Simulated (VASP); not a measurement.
Collinear spin orders of MnF2 (space group P4_2/mnm), each at the geometry relaxed in the ferromagnetic state (one order's cell is shown).

Data:

```
MnF2
1.0
    4.96409     0.00000     0.00000
    0.00000     4.96409     0.00000
    0.00000     0.00000     3.35760
Mn F
2 4
Cartesian
  2.48204   2.48204   1.67880
  0.00000   0.00000   0.00000
  3.44895   3.44895   0.00000
  1.51514   1.51514   0.00000
  3.99718   0.96690   1.67880
  0.96690   3.99718   1.67880
```

Method: PBE GGA + U (Dudarev), VASP's PBE PAW potentials (set 64) (plane waves; VASP). Numerical set-up: 520 eV cut-off, 6×6×8 Γ-centred mesh, Gaussian smearing of 0.050 eV, potentials Mn_pv F, U − J: Mn 3.90 eV.

The run has a spin-polarised start.

### Question
Which of these orders lies lowest, and by how much: moments of sites 2 reversed; ferromagnetic?

### Answer
The order «moments of sites 2 reversed» lies lowest, by 5.2 meV/atom.
```tsv
order	energy over the lowest (meV/atom)	largest site moment (μB)
moments of sites 2 reversed	0.0	4.68
ferromagnetic	5.2	4.69
```

The structure comes from a computed database's MnF2 entry (P4_2/mnm); how it stands against other phases isn't given here. It was relaxed first, which changed the volume by +5 %.
